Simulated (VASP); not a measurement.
All values below come from PBE GGA with D4 dispersion, VASP's PBE PAW potentials (set 64) (plane waves; VASP 6.6.1).

A VASP calculation is set up with these files.

POSCAR:
```
MnSb
5.4837050
  0.3651704222  -0.6324937383   0.0000000000
  0.3651704222   0.6324937383   0.0000000000
  0.0000000000   0.0000000000   1.0000000720
Mn Sb
2 2
Cartesian
  0.3651704222   0.6324937383   0.5000000360
  0.3651704222   0.6324937383   0.0000000000
  0.3651704222   0.2108316678   0.2500000180
  0.3651704222  -0.2108316678   0.7500000540
```

File KPOINTS:
```
K-points
0
gamma
10 10 6
0 0 0
```

**INCAR**
```
SYSTEM = MnSb
PREC = Accurate; ENCUT = 520; LREAL = .FALSE.
LASPH = .TRUE.
EDIFF = 1E-7; NELM = 100; ALGO = Normal
LMAXMIX = 4
ISMEAR = -5
GGA = PE; IVDW = 13
MAGMOM = 2*3.0 2*-0.1
ISPIN = 2
ISIF = 2
LWAVE = .FALSE.; LCHARG = .TRUE.; LORBIT = 11
NEDOS = 601
LEFG = .TRUE.
```

POTCAR, in this order: Mn_pv Sb (PBE.64 set). Program: vasp_std.

**Question.** What will the output report for the number of irreducible k-points (NKPTS), largest plane-wave count, number of space-group operations, FFT grid (NGX, NGY, NGZ)?

**Answer.** 
* **number of irreducible k-points (NKPTS)**: 56
* **largest plane-wave count**: 2079
* **number of space-group operations**: 24
* **FFT grid (NGX, NGY, NGZ)**: 30 × 30 × 42

The compound is MnSb in the NiAs type structure. It was relaxed first, which changed the volume by -11 %.
